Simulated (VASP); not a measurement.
Input:

```xyz
2
Lattice="0.0000 2.0600 2.0600 2.0600 0.0000 2.0600 2.0600 2.0600 0.0000" Properties=species:S:1:pos:R:3 pbc="T T T"
V      0.0000     0.0000     0.0000
N      2.0600     2.0600     2.0600
```

These are PBE GGA, VASP's PBE PAW potentials (set 64) (plane waves; VASP) values and carry that method's errors. Numerical set-up: 600 eV cut-off, 18×18×18 Γ-centred mesh, first-order Methfessel-Paxton smearing of 0.10 eV, potentials V_sv N.

Stress in GPa, positive for a compressed cell; the cube axes lie along x, y and z, and the ions stay on their sites.

| strain | σxx | σyy | σzz |
|---|---|---|---|
| none | -0.26 | -0.26 | -0.26 |
| εxx = +0.5 %, εyy = +0.5 % | -4.15 | -4.15 | -1.66 |
| εxx = -0.5 %, εyy = -0.5 % | 3.87 | 3.87 | 1.22 |
| εxx = +1.0 %, εyy = +1.0 % | -7.79 | -7.79 | -3.02 |
| εxx = -1.0 %, εyy = -1.0 % | 8.25 | 8.25 | 2.83 |
| εxx = +1.5 %, εyy = +1.5 % | -11.15 | -11.15 | -4.41 |
| εxx = -1.5 %, εyy = -1.5 % | 12.82 | 12.82 | 4.53 |
| εxx = +2.0 %, εyy = +2.0 % | -14.23 | -14.23 | -5.88 |
| εxx = -2.0 %, εyy = -2.0 % | 17.69 | 17.69 | 6.39 |

Question: Fit C11 and C12 to these rows, and predict the stress for εxx = -3.0 %, εyy = -3.0 %.

Answer: Least squares on Δσ_i = −C11 ε_i − C12 (ε_j + ε_k) over all components shown gives C11 = 648 GPa and C12 = 151 GPa, and so σxx, σyy, σzz = 23.71, 23.71, 8.79 GPa. The run gave 28.45, 28.45, 10.20 GPa; the difference holds the non-linear terms and numerical noise.

Left out are shears, moved atoms, failed runs and, from the fit, strains over 2.5 %.

The compound is VN in the rock salt structure, which distorts at low temperature. The run is not spin-polarised, so no magnetic state was tried. VASP warned that the highest band is occupied, so more bands are needed.
